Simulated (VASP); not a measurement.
Method: PBE GGA, VASP's PBE PAW potentials (set 64) (plane waves; VASP).

VASP ran on this input.

KPOINTS:
```
Automatic mesh
0
Gamma
5 5 1
0 0 0
```

### INCAR
```
ALGO  =  Normal
DIPOL  =  0.5 0.5 0.5
EDIFF  =  1E-5
EDIFFG  =  -0.03
ENCUT  =  400
GGA  =  PE
IBRION  =  2
IDIPOL  =  3
ISIF  =  2
ISMEAR  =  1
LASPH  =  .True.
LCHARG  =  .False.
LDIPOL  =  .True.
LMAXMIX  =  6
LREAL  =  .False.
LWAVE  =  .True.
NELM  =  100
NELMIN  =  4
NSW  =  50
PREC  =  Normal
SIGMA  =  0.1
SYSTEM  =  Pt16S
```

POSCAR:
```
Pt16S
1.0
  5.6097938052   0.0000000000   0.0000000000
  0.0000000000   5.6097938052   0.0000000000
  0.0000000000   0.0000000000  20.1169541747
Pt S
16 1
Cart
  1.4024484513   1.4024484513   7.0834410853
  4.2073453539   1.4024484513   7.0834410853
  1.4024484513   4.2073453539   7.0834410853
  4.2073453539   4.2073453539   7.0834410853
  0.0000000000   0.0000000000   9.0667917144
  2.8048969026   0.0000000000   9.0667917144
  0.0000000000   2.8048969026   9.0667917144
  2.8048969026   2.8048969026   9.0667917144
  1.4024484513   1.4024484513  11.0501624603
  4.2073453539   1.4024484513  11.0501624603
  1.4024484513   4.2073453539  11.0501624603
  4.2073453539   4.2073453539  11.0501624603
  0.0000000000   0.0000000000  13.0335130894
  2.8048969026   0.0000000000  13.0335130894
  0.0000000000   2.8048969026  13.0335130894
  2.8048969026   2.8048969026  13.0335130894
  1.4024484513   0.0000000000  14.8625666799
```

POTCAR, in this order: Pt S (PBE.64 set). Program: vasp_std.

Output of the run:

### OUTCAR
```
 ion  position               nearest neighbor table
   1  0.250  0.250  0.352-   5 2.80   6 2.80   7 2.80   8 2.80   2 2.80   3 2.80   3 2.80   2 2.80
  LATTYP: Found a simple tetragonal cell.
 ALAT       =     5.6097938052
 C/A-ratio  =     3.5860416395
 Subroutine PRICEL returns:
 Original cell was already a primitive cell.
 Subroutine GETGRP returns: Found  4 space group operations
The static configuration has the point symmetry C_1h.
 The point group associated with its full space group is C_2v.
The dynamic configuration has the point symmetry C_1h.
 Subroutine INISYM returns: Found  4 space group operations
 Subroutine IBZKPT returns following result:
 Found      9 irreducible k-points:

 Following reciprocal coordinates:
            Coordinates               Weight
  0.000000  0.000000  0.000000      1.000000
  0.200000  0.000000  0.000000      2.000000
  0.000000  0.200000  0.000000      2.000000
  0.400000  0.000000  0.000000      2.000000
  0.000000  0.400000  0.000000      2.000000
  0.200000  0.200000  0.000000      4.000000
  0.400000  0.200000  0.000000      4.000000
 -0.200000  0.400000  0.000000      4.000000
...
```

OSZICAR:
```
...
DAV:   4    -0.959300191691E+02    0.33082E+00   -0.85320E-01  2403   0.404E+00    0.135E+00
DAV:   5    -0.959141844952E+02    0.15835E-01   -0.73695E-02  2140   0.129E+00    0.677E-01
DAV:   6    -0.959147400174E+02   -0.55552E-03   -0.19935E-02  2049   0.638E-01    0.585E-01
DAV:   7    -0.959119033913E+02    0.28366E-02   -0.91744E-03  1965   0.469E-01    0.231E-01
DAV:   8    -0.959120436432E+02   -0.14025E-03   -0.18801E-03  2052   0.160E-01    0.247E-01
DAV:   9    -0.959117657901E+02    0.27785E-03   -0.15075E-03  1963   0.177E-01    0.141E-01
DAV:  10    -0.959116398620E+02    0.12593E-03   -0.52019E-04  2121   0.106E-01    0.381E-02
DAV:  11    -0.959116388645E+02    0.99755E-06   -0.75715E-05  1824   0.378E-02
   3 F= -.95911639E+02 E0= -.95906864E+02  d E =-.229232E+00
       N       E                     dE             d eps       ncg     rms          rms(c)
DAV:   1    -0.959180647322E+02   -0.64249E-02   -0.24535E+01  1782   0.128E+01    0.107E+00
DAV:   2    -0.959620654063E+02   -0.44001E-01   -0.39903E-01  1882   0.222E+00    0.147E+00
DAV:   3    -0.959979575950E+02   -0.35892E-01   -0.26506E-01  1992   0.193E+00    0.256E+00
DAV:   4    -0.959573202174E+02    0.40637E-01   -0.24453E-01  2072   0.203E+00    0.123E+00
DAV:   5    -0.959457185527E+02    0.11602E-01   -0.36431E-02  2016   0.835E-01    0.473E-01
DAV:   6    -0.959457222863E+02   -0.37336E-05   -0.95292E-03  2047   0.485E-01    0.406E-01
DAV:   7    -0.959445659810E+02    0.11563E-02   -0.53020E-03  1999   0.357E-01    0.119E-01
DAV:   8    -0.959445740034E+02   -0.80224E-05   -0.10864E-03  2040   0.139E-01    0.135E-01
DAV:   9    -0.959444466641E+02    0.12734E-03   -0.47776E-04  1976   0.103E-01    0.502E-02
DAV:  10    -0.959444315110E+02    0.15153E-04   -0.14296E-04  1926   0.413E-02    0.412E-02
DAV:  11    -0.959444240918E+02    0.74191E-05   -0.34846E-05  1079   0.268E-02
   4 F= -.95944424E+02 E0= -.95940387E+02  d E =-.327852E-01
       N       E                     dE             d eps       ncg     rms          rms(c)
DAV:   1    -0.959444234928E+02    0.80182E-05   -0.35255E-02  1782   0.486E-01    0.381E-02
DAV:   2    -0.959446001038E+02   -0.17661E-03   -0.87754E-04  1947   0.108E-01    0.135E-01
DAV:   3    -0.959445007062E+02    0.99398E-04   -0.67346E-04  1941   0.104E-01    0.701E-02
DAV:   4    -0.959444667715E+02    0.33935E-04   -0.11687E-04  1520   0.489E-02    0.195E-02
DAV:   5    -0.959444645942E+02    0.21773E-05   -0.17071E-05  1019   0.208E-02
   5 F= -.95944465E+02 E0= -.95940392E+02  d E =-.328257E-01
       N       E                     dE             d eps       ncg     rms          rms(c)
DAV:   1    -0.959498161052E+02   -0.53493E-02   -0.70823E+00  1782   0.687E+00    0.563E-01
DAV:   2    -0.959882810848E+02   -0.38465E-01   -0.17096E-01  1942   0.161E+00    0.200E+00
DAV:   3    -0.959607092268E+02    0.27572E-01   -0.96925E-02  1946   0.133E+00    0.529E-01
DAV:   4    -0.959600492989E+02    0.65993E-03   -0.25161E-02  1997   0.676E-01    0.562E-01
DAV:   5    -0.959581744015E+02    0.18749E-02   -0.35027E-03  1967   0.280E-01    0.284E-01
DAV:   6    -0.959578497656E+02    0.32464E-03   -0.21589E-03  2017   0.186E-01    0.138E-01
DAV:   7    -0.959577737230E+02    0.76043E-04   -0.71577E-04  1963   0.128E-01    0.758E-02
DAV:   8    -0.959577521661E+02    0.21557E-04   -0.20700E-04  1989   0.631E-02    0.600E-02
DAV:   9    -0.959577592275E+02   -0.70614E-05   -0.52513E-05  1680   0.364E-02
   6 F= -.95957759E+02 E0= -.95954060E+02  d E =-.132946E-01
       N       E                     dE             d eps       ncg     rms          rms(c)
DAV:   1    -0.959575728313E+02    0.17933E-03   -0.25664E+00  1782   0.414E+00    0.334E-01
DAV:   2    -0.959676114008E+02   -0.10039E-01   -0.52008E-02  1942   0.870E-01    0.985E-01
DAV:   3    -0.959617232143E+02    0.58882E-02   -0.27886E-02  1960   0.699E-01    0.348E-01
DAV:   4    -0.959614864367E+02    0.23678E-03   -0.10076E-02  2045   0.415E-01    0.366E-01
DAV:   5    -0.959606942883E+02    0.79215E-03   -0.15211E-03  2028   0.175E-01    0.192E-01
DAV:   6    -0.959606830002E+02    0.11288E-04   -0.12529E-03  1980   0.164E-01    0.136E-01
DAV:   7    -0.959605143422E+02    0.16866E-03   -0.58137E-04  2036   0.127E-01    0.457E-02
DAV:   8    -0.959605119021E+02    0.24400E-05   -0.95754E-05  1962   0.414E-02
   7 F= -.95960512E+02 E0= -.95957065E+02  d E =-.160473E-01
       N       E                     dE             d eps       ncg     rms          rms(c)
DAV:   1    -0.959618486066E+02   -0.13343E-02   -0.34131E+00  1782   0.474E+00    0.358E-01
DAV:   2    -0.959684531736E+02   -0.66046E-02   -0.55561E-02  1955   0.848E-01    0.588E-01
DAV:   3    -0.959725243185E+02   -0.40711E-02   -0.35125E-02  1997   0.753E-01    0.949E-01
DAV:   4    -0.959658581127E+02    0.66662E-02   -0.17724E-02  2024   0.578E-01    0.182E-01
DAV:   5    -0.959656530674E+02    0.20505E-03   -0.19916E-03  2002   0.181E-01    0.161E-01
DAV:   6    -0.959657918178E+02   -0.13875E-03   -0.12932E-03  1961   0.192E-01    0.155E-01
DAV:   7    -0.959655779155E+02    0.21390E-03   -0.61948E-04  2006   0.135E-01    0.402E-02
DAV:   8    -0.959655806605E+02   -0.27450E-05   -0.15296E-04  1983   0.513E-02    0.498E-02
DAV:   9    -0.959655620241E+02    0.18636E-04   -0.65092E-05  1405   0.350E-02    0.244E-02
DAV:  10    -0.959655580766E+02    0.39475E-05   -0.15327E-05   918   0.150E-02
   8 F= -.95965558E+02 E0= -.95962336E+02  d E =-.504617E-02
       N       E                     dE             d eps       ncg     rms          rms(c)
DAV:   1    -0.959655739270E+02   -0.11903E-04   -0.46648E-01  1782   0.175E+00    0.133E-01
DAV:   2    -0.959663161169E+02   -0.74219E-03   -0.71038E-03  1913   0.305E-01    0.172E-01
DAV:   3    -0.959661839874E+02    0.13213E-03   -0.11202E-03  2011   0.150E-01    0.108E-01
DAV:   4    -0.959669536742E+02   -0.76969E-03   -0.30374E-03  2274   0.226E-01    0.326E-01
DAV:   5    -0.959660947967E+02    0.85888E-03   -0.23382E-03  2291   0.199E-01    0.614E-02
DAV:   6    -0.959661284928E+02   -0.33696E-04   -0.26512E-04  1964   0.770E-02    0.625E-02
DAV:   7    -0.959660948826E+02    0.33610E-04   -0.96013E-05  1726   0.521E-02    0.169E-02
DAV:   8    -0.959660941232E+02    0.75940E-06   -0.19007E-05   984   0.181E-02
   9 F= -.95966094E+02 E0= -.95962950E+02  d E =-.558222E-02
       N       E                     dE             d eps       ncg     rms          rms(c)
DAV:   1    -0.959660832648E+02    0.11618E-04   -0.20148E-02  1782   0.364E-01    0.299E-02
DAV:   2    -0.959661184761E+02   -0.35211E-04   -0.33527E-04  1942   0.645E-02    0.393E-02
DAV:   3    -0.959661530160E+02   -0.34540E-04   -0.17994E-04  1408   0.581E-02    0.751E-02
DAV:   4    -0.959661145332E+02    0.38483E-04   -0.17311E-04  1186   0.544E-02    0.280E-02
DAV:   5    -0.959661092848E+02    0.52484E-05   -0.21510E-05  1062   0.206E-02
  10 F= -.95966109E+02 E0= -.95962984E+02  d E =-.559738E-02
       N       E                     dE             d eps       ncg     rms          rms(c)
DAV:   1    -0.959662838436E+02   -0.16931E-03   -0.79239E-01  1782   0.230E+00    0.171E-01
DAV:   2    -0.959725515028E+02   -0.62677E-02   -0.23214E-02  1968   0.590E-01    0.849E-01
DAV:   3    -0.959673602192E+02    0.51913E-02   -0.10315E-02  1958   0.416E-01    0.177E-01
DAV:   4    -0.959673280442E+02    0.32175E-04   -0.12257E-03  2142   0.147E-01    0.171E-01
DAV:   5    -0.959671453120E+02    0.18273E-03   -0.76262E-04  1971   0.122E-01    0.760E-02
DAV:   6    -0.959672228433E+02   -0.77531E-04   -0.42227E-04  1966   0.993E-02    0.972E-02
DAV:   7    -0.959671537635E+02    0.69080E-04   -0.16667E-04  1966   0.702E-02    0.503E-02
DAV:   8    -0.959671370429E+02    0.16721E-04   -0.53075E-05  1161   0.301E-02    0.205E-02
DAV:   9    -0.959671347308E+02    0.23121E-05   -0.14689E-05   921   0.157E-02
  11 F= -.95967135E+02 E0= -.95964028E+02  d E =-.102545E-02
```

OUTCAR:
```
------------------------ aborting loop because EDIFF is reached ----------------------------------------
  FORCE on cell =-STRESS in cart. coord.  units (eV):
  Direction    XX          YY          ZZ          XY          YZ          ZX
  --------------------------------------------------------------------------------------
  Total       -8.7980164    -10.7323448     -0.6215543      0.0000000      0.0000000      0.0000000
  in kB      -22.2658524    -27.1612140     -1.5730177      0.0000000      0.0000000      0.0000000
  external PRESSURE =     -17.0000280 kB  Pullay stress =       0.0000000 kB
  volume of cell :      633.08
      direct lattice vectors                 reciprocal lattice vectors
     5.609793805  0.000000000  0.000000000     0.178259671  0.000000000  0.000000000
     0.000000000  5.609793805  0.000000000     0.000000000  0.178259671  0.000000000
     0.000000000  0.000000000 20.116954175     0.000000000  0.000000000  0.049709314
 POSITION                                       TOTAL-FORCE (eV/Angst)
 -----------------------------------------------------------------------------------
      1.40245      1.38690      7.12892         0.000000      0.000480      0.010250
      4.20735      1.38978      7.14419         0.000000      0.010388      0.020769
      1.40245      4.22289      7.12892         0.000000     -0.000480      0.010250
      4.20735      4.22001      7.14419         0.000000     -0.010388      0.020769
      0.00003      0.00000      9.08528        -0.000002      0.000000      0.001635
      2.80486      0.00000      9.08528         0.000002      0.000000      0.001635
      5.60965      2.80490      9.05377        -0.021526      0.000000      0.007554
      2.80504      2.80490      9.05377         0.021526      0.000000      0.007554
      1.40245      1.39125     11.02852         0.000000      0.004190     -0.017842
      4.20735      1.38386     11.05160        -0.000000      0.003037     -0.007422
      1.40245      4.21855     11.02852         0.000000     -0.004190     -0.017842
      4.20735      4.22593     11.05160        -0.000000     -0.003037     -0.007422
      5.53171      0.00000     13.09376        -0.007774      0.000000     -0.003762
      2.88298      0.00000     13.09376         0.007774      0.000000     -0.003762
      0.01002      2.80490     12.94143        -0.025812      0.000000     -0.003598
      2.79488      2.80490     12.94143         0.025812      0.000000     -0.003598
      1.40245      0.00000     14.74325         0.000000      0.000000     -0.015168
 -----------------------------------------------------------------------------------
    total drift:                                0.000000      0.000000     -0.001841
  FREE ENERGIE OF THE ION-ELECTRON SYSTEM (eV)
  ---------------------------------------------------
  free  energy   TOTEN  =       -95.9671347308 eV

  energy  without entropy=      -95.9578137228  energy(sigma->0) =      -95.96402773

 reached required accuracy - stopping structural energy minimisation
```
(Selected blocks of OUTCAR.)

CONTCAR:
```
Pt16S
   1.00000000000000
     5.6097938051999998    0.0000000000000000    0.0000000000000000
     0.0000000000000000    5.6097938051999998    0.0000000000000000
     0.0000000000000000    0.0000000000000000   20.1169541746999982
  Pt              S
    16     1
Direct
     0.2500000000000000    0.2472283694300327    0.3543737427655786
     0.7500000000000000    0.2477415906343736    0.3551329052540677
     0.2500000000000000    0.7527716305699675    0.3543737427655786
     0.7500000000000000    0.7522584093656265    0.3551329052540677
     0.0000060565141788    0.0000000000000000    0.4516228820193687
     0.4999939434858213    0.0000000000000000    0.4516228820193687
     0.9999749344586015    0.5000000000000000    0.4500569026160266
     0.5000250655413985    0.5000000000000000    0.4500569026160266
     0.2500000000000000    0.2480030312589684    0.5482201981402928
     0.7500000000000000    0.2466867765504997    0.5493674770326067
     0.2500000000000000    0.7519969687410317    0.5482201981402928
     0.7500000000000000    0.7533132234495002    0.5493674770326067
     0.9860812527396537    0.0000000000000000    0.6508819926973221
     0.5139187472603463    0.0000000000000000    0.6508819926973221
     0.0017861410108030    0.5000000000000000    0.6433093675487995
     0.4982138589891970    0.5000000000000000    0.6433093675487995
     0.2500000000000000    0.0000000000000000    0.7328770638518735
```

The cell is a thin slab with vacuum, built from Pt (fcc): (100) face, S adsorbed on the bridge site. Symmetry keeps S from sliding sideways off this site, so the relaxed structure need not be the most stable one.
